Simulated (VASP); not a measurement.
# LuSe (I4/mmm) in VASP: notebook

The runs below take LuSe through single point, with PBEsol.

Program: VASP 6.6.1. These are calculated values, not measurements. Logs are shortened: lines on timing, memory, paths and dates and some standing lists are left out, and cuts for length are marked.

**1. The cell of the first run**

The structure is tetragonal, space group I4/mmm (No. 139). The conventional cell has a = 3.925 Å, b = 3.925 Å, c = 5.441 Å, α = 90.00°, β = 90.00°, γ = 90.00°. Lu (site symmetry 4/mmm) has 6 Se at 2.72 to 2.78 Å within 3.6 Å. Se (site symmetry 4/mmm) has 6 Lu at 2.72 to 2.78 Å within 3.6 Å.

**2. Single point, PBEsol (20.96 Å³/atom)**

Input file INCAR:

```
SYSTEM = LuSe
PREC     = Accurate       ! precision mode
ENCUT    = 520            ! plane-wave cutoff, eV
EDIFF    = 1E-7           ! SCF threshold, eV
ISMEAR   = 0              ! smearing method
SIGMA    = 0.15           ! smearing width, eV
LREAL    = .False.        ! projectors in reciprocal space
LASPH    = .True.         ! aspherical terms in the spheres
NELM     = 60             ! most SCF steps
ALGO     = Normal         ! electronic algorithm
ISIF     = 2              ! what is computed and relaxed
LWAVE    = .False.        ! write WAVECAR
LCHARG   = .True.         ! write CHGCAR
GGA      = PS             ! functional
LELF     = .True.         ! ELF
LVHAR    = .True.       
NBANDS   = 22             ! bands
```

Input file KPOINTS:

```
regular mesh
0
Gamma
  16 16 16
  0 0 0
```

Input file POSCAR:

```
LuSe
1.0
    0.0000000000      2.7755685200      2.7206122633
    2.7755685200      0.0000000000      2.7206122633
    2.7755685200      2.7755685200      0.0000000000
Lu Se
1 1
Direct
    0.5000000000      0.5000000000      0.5000000000
    0.0000000000      0.0000000000      0.0000000000
```

Potentials or basis: VASP PAW PBE potentials, release 64 (Lu, Se).

The run is started by

```console
$ cat potpaw_PBE.64/Lu/POTCAR potpaw_PBE.64/Se/POTCAR > POTCAR
$ mpirun -np 1 vasp_std > vasp.out
```

OUTCAR:

```text
SYSTEM = LuSe
   PREC = Accurate
   ENCUT = 520
   EDIFF = 1E-7
   ISMEAR = 0
   LREAL = .False.
   LASPH = .True.
   NELM = 60
   ISIF = 2
   GGA = PS

 ion  position               nearest neighbor table
   1  0.500  0.500  0.500-   2 2.72   2 2.72   2 2.78   2 2.78   2 2.78   2 2.78
   2  0.000  0.000  0.000-   1 2.72   1 2.72   1 2.78   1 2.78   1 2.78   1 2.78

  LATTYP: Found a body centered tetragonal cell.
 ALAT       =     3.9252466443
 C/A-ratio  =     1.3862121338

  Lattice vectors:

 A1 = (   0.0000000000,  -2.7755685200,  -2.7206122633)
 A2 = (   0.0000000000,   2.7755685200,  -2.7206122633)
 A3 = (   2.7755685200,   0.0000000000,   2.7206122633)

Analysis of symmetry for initial positions (statically):
=====================================================================
 Subroutine PRICEL returns:
 Original cell was already a primitive cell.

 Routine SETGRP: Setting up the symmetry group for a
 body centered tetragonal supercell.

 Subroutine GETGRP returns: Found 16 space group operations
 (whereof 16 operations were pure point group operations)
 out of a pool of 16 trial point group operations.

The static configuration has the point symmetry D_4h.

Analysis of symmetry for dynamics (positions and initial velocities):
=====================================================================
 Subroutine PRICEL returns:
 Original cell was already a primitive cell.

 Routine SETGRP: Setting up the symmetry group for a
 body centered tetragonal supercell.

 Subroutine GETGRP returns: Found 16 space group operations
 (whereof 16 operations were pure point group operations)
 out of a pool of 16 trial point group operations.

The dynamic configuration has the point symmetry D_4h.

 Subroutine INISYM returns: Found 16 space group operations
 (whereof 16 operations are pure point group operations),
 and found     1 'primitive' translations

----------------------------------------------------------------------------------------

                                     Primitive cell

  volume of cell :      41.9180

  direct lattice vectors                    reciprocal lattice vectors
     0.000000000  2.775568520  2.720612263    -0.180143274  0.180143274  0.183782161
     2.775568520  0.000000000  2.720612263     0.180143274 -0.180143274  0.183782161
     2.775568520  2.775568520  0.000000000     0.180143274  0.180143274 -0.183782161

  length of vectors
     3.886580978  3.886580978  3.925246644     0.314132266  0.314132266  0.314132266

  position of ions in fractional coordinates (direct lattice)
     0.500000000  0.500000000  0.500000000
     0.000000000  0.000000000  0.000000000

  ion indices of the primitive-cell ions
   primitive index   ion index
                 1           1
                 2           2

----------------------------------------------------------------------------------------

 KPOINTS: regular mesh

Automatic generation of k-mesh.
 Grid dimensions read from file:
 generate k-points for:   16   16   16

 Generating k-lattice:

  Cartesian coordinates                     Fractional coordinates (reciprocal lattice)
    -0.011258955  0.011258955  0.011486385     0.062500000  0.000000000  0.000000000
     0.011258955 -0.011258955  0.011486385     0.000000000  0.062500000  0.000000000
     0.011258955  0.011258955 -0.011486385     0.000000000  0.000000000  0.062500000

  Length of vectors
     0.019633267  0.019633267  0.019633267

  Shift w.r.t. Gamma in fractional coordinates (k-lattice)
     0.000000000  0.000000000  0.000000000

 Subroutine IBZKPT returns following result:
 ===========================================

 Found    349 irreducible k-points:

 Following reciprocal coordinates:
            Coordinates               Weight
  0.000000  0.000000  0.000000      1.000000
  0.062500  0.000000  0.000000      8.000000
  0.125000  0.000000  0.000000      8.000000
  0.187500  0.000000  0.000000      8.000000
  0.250000  0.000000  0.000000      8.000000
  0.312500  0.000000  0.000000      8.000000
[... 16 lines left out ...]
 -0.125000  0.062500  0.000000      8.000000
 -0.062500  0.062500  0.000000      4.000000
 [... further k-points ...]
   k-points           NKPTS =    349   k-points in BZ     NKDIM =    349   number of bands    NBANDS=     22
   number of dos      NEDOS =    301   number of ions     NIONS =      2
   total plane-waves  NPLWV =  27000
   dimension x,y,z NGX =    30 NGY =   30 NGZ =   30
   dimension x,y,z NGXF=    60 NGYF=   60 NGZF=   60
   ions per type =               1   1
   NGX,Y,Z   is equivalent  to a cutoff of  12.83, 12.83, 12.71 a.u.
   NGXF,Y,Z  is equivalent  to a cutoff of  25.66, 25.66, 25.41 a.u.
 SYSTEM =  LuSe
   PREC   = accura    normal or accurate (medium, high low for compatibility)
   ISTART =      0    job   : 0-new  1-cont  2-samecut
   ICHARG =      2    charge: 1-file 2-atom 10-const
   ISPIN  =      1    spin polarized calculation?
   LNONCOLLINEAR =      F non collinear calculations
   LSORBIT =      F    spin-orbit coupling
   LASPH  =      T    aspherical Exc in radial PAW
   ENCUT  =  520.0 eV  38.22 Ry    6.18 a.u.   7.23  7.23  7.30*2*pi/ulx,y,z
   NELM   =     60;   NELMIN=  2; NELMDL= -5     # of ELM steps
   EDIFF  = 0.1E-06   stopping-criterion for ELM
   LREAL  =      F    real-space projection
   EDIFFG = 0.1E-05   stopping-criterion for IOM
   NSW    =      0    number of steps for IOM
   IBRION =     -1    ionic relax: 0-MD 1-quasi-New 2-CG
   NFREE  =      0    steps in history (QN), initial steepest desc. (CG)
   ISIF   =      2    stress and relaxation
   ISYM   =      2    0-nonsym 1-usesym 2-fastsym
   POTIM  = 0.5000    time-step for ionic-motion
   TEBEG  =    0.0;   TEEND  =   0.0 temperature during run
   PSTRESS=    0.0 pullay stress
   NELECT =      31.0000    total number of electrons
   NUPDOWN=      -1.0000    fix difference up-down
   EMIN   =  10.00;   EMAX   =-10.00  energy-range for DOS
   EFERMI =   0.00;   METHOD = LEGACY
   ISMEAR =     0;   SIGMA  =   0.15  broadening in eV -4-tet -1-fermi 0-gaus
   EFERMI_NEDOS =   21; number of points for ismear=-14 and -15
   IALGO  =     38    algorithm
   IMIX   =      4    mixing-type and parameters
     AMIX     =   0.40;   BMIX     =  1.00
     AMIX_MAG =   1.60;   BMIX_MAG =  1.00
  volume/ion in A,a.u.               =      20.96       141.44
  Fermi-wavevector in a.u.,A,eV,Ry     =   1.480455  2.797654 29.820528  2.191747
  Thomas-Fermi vector in A             =   2.594487
   LORBIT       =      0    0 simple, 1 ext, 2 COOP (PROOUT), +10 PAW based schemes
   GGA     = PS    functional components
   LHFCALC =     F    Hartree Fock is set to
   AEXX    =    0.0000 exact exchange contribution
   IVDW    =     0    specifies the selected vdW correction
   LEPSILON=     F    determine dielectric tensor
   LRPA    =     F    only Hartree local field effects (RPA)
 non-spin polarized calculation
 Gauss-broadening in eV      SIGMA  =   0.15
  energy-cutoff  :      520.00
  volume of cell :       41.92
 maximum number of plane-waves:      1148
 NGX is ok and might be reduce to    30
   NGX = 15   NGY = 15   NGZ = 15

 number of electron      30.9999995 magnetization

 Free energy of the ion-electron system (eV)
  ---------------------------------------------------
  ext. energy  EPLUGINS =         0.00000000
  ---------------------------------------------------
  free energy    TOTEN  =       -12.01966125 eV

  energy without entropy =      -12.00924709  energy(sigma->0) =      -12.01445417

 E-fermi :   5.9672     XC(G=0): -11.4176

 val. band max:        5.9658314384   @ k =  -0.3750   0.1250   0.3750
 cond. band min:       5.9778850984   @ k =   0.1250   0.0000   0.0000
 fundamental gap:      0.0120536600
 Fermi energy:         5.9671562085

 k-point     1 :       0.0000    0.0000    0.0000
  band No.  band energies     occupation
      1     -51.2676      2.00000
      2     -21.9443      2.00000
      3     -21.9427      2.00000
      4     -21.9427      2.00000
      5     -10.0356      2.00000
      6      -0.1972      2.00000
[... 14 lines left out ...]
     21       6.8501      0.00000
     22      12.5218      0.00000

 k-point     2 :       0.0625    0.0000    0.0000
  band No.  band energies     occupation
      1     -51.2674      2.00000
      2     -21.9523      2.00000
      3     -21.9441      2.00000
      4     -21.9434      2.00000
      5      -9.9903      2.00000
      6      -0.2055      2.00000
[... 14 lines left out ...]
     21       7.1144      0.00000
     22      12.7162      0.00000

 k-point     3 :       0.1250    0.0000    0.0000
  band No.  band energies     occupation
      1     -51.2667      2.00000
      2     -21.9777      2.00000
      3     -21.9457      2.00000
      4     -21.9456      2.00000
      5      -9.8586      2.00000
      6      -0.2389      2.00000
[... 14 lines left out ...]
     21       7.8521      0.00000
     22      13.2537      0.00000

 k-point     4 :       0.1875    0.0000    0.0000
  band No.  band energies     occupation
      1     -51.2657      2.00000
      2     -22.0153      2.00000
      3     -21.9490      2.00000
      4     -21.9477      2.00000
      5      -9.6536      2.00000
      6      -0.3208      2.00000
[... 14 lines left out ...]
     21       8.8382      0.00000
     22      13.8986      0.00000

 k-point     5 :       0.2500    0.0000    0.0000
  band No.  band energies     occupation
      1     -51.2645      2.00000
      2     -22.0590      2.00000
      3     -21.9529      2.00000
      4     -21.9501      2.00000
      5      -9.3969      2.00000
      6      -0.5393      2.00000
[... 417 lines left out ...]
 k-point    22 :      -0.1875    0.0625    0.0000
  band No.  band energies     occupation
      1     -51.2652      2.00000
      2     -22.0282      2.00000
      3     -21.9580      2.00000
      4     -21.9472      2.00000
      5      -9.5569      2.00000
      6      -0.3797      2.00000
[... 14 lines left out ...]
     21       9.3395      0.00000
     22      14.0477      0.00000

 k-point    23 :      -0.1250    0.0625    0.0000
  band No.  band energies     occupation
      1     -51.2662      2.00000
      2     -21.9899      2.00000
      3     -21.9544      2.00000
      4     -21.9444      2.00000
      5      -9.7721      2.00000
      6      -0.2657      2.00000
[... 14 lines left out ...]
     21       8.3570      0.00000
     22      13.6087      0.00000

 k-point    24 :      -0.0625    0.0625    0.0000
  band No.  band energies     occupation
      1     -51.2670      2.00000
      2     -21.9627      2.00000
      3     -21.9499      2.00000
      4     -21.9431      2.00000
      5      -9.9216      2.00000
      6      -0.2202      2.00000
[... 14 lines left out ...]
     21       7.3958      0.00000
     22      13.0135      0.00000

 [... further k-points ...]
[... 5 lines left out ...]
  --------------------------------------------------------------------------------------
  -------------------------------------------------------------------------------------
  Total        0.2413577      0.2413577      1.5322271      0.0000000      0.0000000      0.0000000
  in kB        9.2251018      9.2251018     58.5643292      0.0000000      0.0000000      0.0000000
  external PRESSURE =      25.6715110 kB  Pullay stress =       0.0000000 kB

 VOLUME and BASIS-vectors are now :
 -----------------------------------------------------------------------------
  energy-cutoff  :      520.00
  volume of cell :       41.92
      direct lattice vectors                 reciprocal lattice vectors
     0.000000000  2.775568520  2.720612263    -0.180143274  0.180143274  0.183782161
     2.775568520  0.000000000  2.720612263     0.180143274 -0.180143274  0.183782161
     2.775568520  2.775568520  0.000000000     0.180143274  0.180143274 -0.183782161

 POSITION                                       TOTAL-FORCE (eV/Angst)
 -----------------------------------------------------------------------------------
      2.77557      2.77557      2.72061        -0.000000     -0.000000      0.000000
      0.00000      0.00000      0.00000         0.000000      0.000000     -0.000000
 -----------------------------------------------------------------------------------
    total drift:                                0.000000     -0.000000      0.000000

  FREE ENERGIE OF THE ION-ELECTRON SYSTEM (eV)
  ---------------------------------------------------
  free  energy   TOTEN  =       -12.0196612451 eV

  energy  without entropy=      -12.0092470860  energy(sigma->0) =      -12.01445417
```

It took 8.3 min on 1 thread of Intel Xeon 8259CL, shared host; peak memory 0.46 GiB.

What came out:

- Free energy: -12.0197 eV
- Pressure: 2.6 GPa
- Band gap on the k mesh: zero (an odd number of electrons rules out a gap without spin polarisation)

Levels at points of the mesh, in eV from the Fermi level:
```csv
k point,band 13,band 14,band 15,band 16,band 17,band 18,band 19,band 20
"(0.00, 0.00, 0.00)",-2.89,-2.89,-2.83,-0.34,-0.34,-0.15,0.38,0.62
"(0.50, 0.00, 0.00)",-5.96,-5.26,-5.26,1.66,2.69,2.77,2.84,5.56
"(0.50, 0.50, 0.00)",-5.96,-4.09,-4.09,-2.53,1.25,2.07,3.89,3.89
"(0.50, 0.00, 0.50)",-5.96,-3.98,-3.98,-2.53,1.29,2.01,3.84,3.99
```

Caveat: the PAW data sets were made with another functional, which shifts forces and pressure a little; spin-orbit coupling is left out, which moves the levels of the heavy elements.

**3. Single point, PBEsol (20.96 Å³/atom)**

Input file INCAR:

```
PREC = Accurate ; ENCUT = 520
EDIFF = 1E-6 ; ISMEAR = 0
SIGMA = 0.15 ; LREAL = F
LASPH = T ; NELM = 100
ALGO = Normal ; ISIF = 2
LWAVE = F ; LCHARG = F
GGA = PS ; NBANDS = 22
```

Input file KPOINTS:

```
Automatic mesh
0
Gamma
  16 16 16
```

Input file POSCAR:

```
LuSe
1.0
    0.0000000000      2.7023940767      2.8699425094
    2.7023940767      0.0000000000      2.8699425094
    2.7023940767      2.7023940767      0.0000000000
Lu Se
1 1
Direct
    0.5000000000      0.5000000000      0.5000000000
    0.0000000000      0.0000000000      0.0000000000
```

Potentials or basis: VASP PAW PBE potentials, release 64 (Lu, Se).

The run is started by

```console
$ cat potpaw_PBE.64/Lu/POTCAR potpaw_PBE.64/Se/POTCAR > POTCAR
$ mpirun -np 1 vasp_std > vasp.out
```

OUTCAR:

```text
PREC = Accurate
   ENCUT = 520
   EDIFF = 1E-6
   ISMEAR = 0
   LREAL = F
   LASPH = T
   NELM = 100
   ISIF = 2
   GGA = PS

 ion  position               nearest neighbor table
   1  0.500  0.500  0.500-   2 2.70   2 2.70   2 2.70   2 2.70   2 2.87   2 2.87
   2  0.000  0.000  0.000-   1 2.70   1 2.70   1 2.70   1 2.70   1 2.87   1 2.87

  LATTYP: Found a body centered tetragonal cell.
 ALAT       =     3.8217623541
 C/A-ratio  =     1.5018948032

  Lattice vectors:

 A1 = (  -2.7023940767,   0.0000000000,   2.8699425094)
 A2 = (   2.7023940767,   0.0000000000,   2.8699425094)
 A3 = (   0.0000000000,   2.7023940767,  -2.8699425094)

Analysis of symmetry for initial positions (statically):
=====================================================================
 Subroutine PRICEL returns:
 Original cell was already a primitive cell.

 Routine SETGRP: Setting up the symmetry group for a
 body centered tetragonal supercell.

 Subroutine GETGRP returns: Found 16 space group operations
[... 161 lines left out ...]
  ---------------------------------------------------
  free energy    TOTEN  =       -11.95679199 eV

  energy without entropy =      -11.94597831  energy(sigma->0) =      -11.95138515

 E-fermi :   5.9691     XC(G=0): -11.4122

 val. band max:        5.9684320657   @ k =   0.4375   0.1875   0.0625
 cond. band min:       5.9695593319   @ k =  -0.0625  -0.0000   0.0625
 fundamental gap:      0.0011272662
 Fermi energy:         5.9690838260

 k-point     1 :       0.0000    0.0000    0.0000
  band No.  band energies     occupation
      1     -51.2638      2.00000
      2     -21.9461      2.00000
      3     -21.9417      2.00000
      4     -21.9417      2.00000
      5     -10.0491      2.00000
      6      -0.1984      2.00000
[... 589 lines left out ...]
     21       8.1068      0.00000
     22      13.0775      0.00000

 [... further k-points ...]

------------------------ aborting loop because EDIFF is reached ----------------------------------------

  FORCE on cell =-STRESS in cart. coord.  units (eV):
  Direction    XX          YY          ZZ          XY          YZ          ZX
  --------------------------------------------------------------------------------------
  -------------------------------------------------------------------------------------
  Total        2.0400503      2.0400503     -1.3720349      0.0000000      0.0000000      0.0000000
  in kB       77.9741971     77.9741971    -52.4415101      0.0000000      0.0000000      0.0000000
  external PRESSURE =      34.5022947 kB  Pullay stress =       0.0000000 kB

 VOLUME and BASIS-vectors are now :
 -----------------------------------------------------------------------------
  energy-cutoff  :      520.00
  volume of cell :       41.92
      direct lattice vectors                 reciprocal lattice vectors
     0.000000000  2.702394077  2.869942509    -0.185021128  0.185021128  0.174219518
     2.702394077  0.000000000  2.869942509     0.185021128 -0.185021128  0.174219518
     2.702394077  2.702394077  0.000000000     0.185021128  0.185021128 -0.174219518

 POSITION                                       TOTAL-FORCE (eV/Angst)
 -----------------------------------------------------------------------------------
      2.70239      2.70239      2.86994        -0.000000      0.000000      0.000000
      0.00000      0.00000      0.00000         0.000000     -0.000000      0.000000
 -----------------------------------------------------------------------------------
    total drift:                                0.000000     -0.000000      0.000000

  FREE ENERGIE OF THE ION-ELECTRON SYSTEM (eV)
  ---------------------------------------------------
  free  energy   TOTEN  =       -11.9567919854 eV

  energy  without entropy=      -11.9459783128  energy(sigma->0) =      -11.95138515
```

Wall time 6.4 min (1 thread of Intel Xeon 8259CL, shared host); peak memory 0.46 GiB.

Results:

```
Free energy            : -11.9568 eV
Pressure               : 3.5 GPa
Band gap on the k mesh : zero (an odd number of electrons rules out a gap without spin polarisation)
```

Stress tensor (GPa, compression positive):
```
 7.80  0.00  0.00
 0.00  7.80  0.00
 0.00  0.00 -5.24
```

Caveat: the stress differs along the axes, from -5 to 8 GPa; the PAW data sets were made with another functional, which shifts forces and pressure a little; spin-orbit coupling is left out, which moves the levels of the heavy elements.
